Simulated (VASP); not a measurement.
```xyz
5
Lattice="-2.1833 2.1833 5.4840 2.1833 -2.1833 5.4840 2.1833 2.1833 -5.4840" Properties=species:S:1:pos:R:3 pbc="T T T"
La     0.0000     0.0000     0.0000
Ag     0.0000     2.1833     2.7420
Ag     2.1833     0.0000     2.7420
Ge     0.0000     0.0000     4.2571
Ge     0.0000     0.0000     6.7109
```

These are PBE GGA, VASP's PBE PAW potentials (set 64) (plane waves; VASP) values and carry that method's errors. Run with 400 eV cut-off, 9×9×9 Γ-centred mesh, first-order Methfessel-Paxton smearing of 0.10 eV, potentials La Ag Ge_d.

Give the stress tensor in GPa (positive for a compressed cell).

```
1.02  0.00  0.00
0.00  1.02  0.00
0.00  0.00  1.64
```
The pressure is its mean diagonal, 1.23 GPa.

The structure comes from a computed database's Ag2LaGe2 entry (I4/mmm); how it stands against other phases isn't given here. The cell was not relaxed at this level. The electron count is odd and the run is not spin-polarised, which forces a metal.
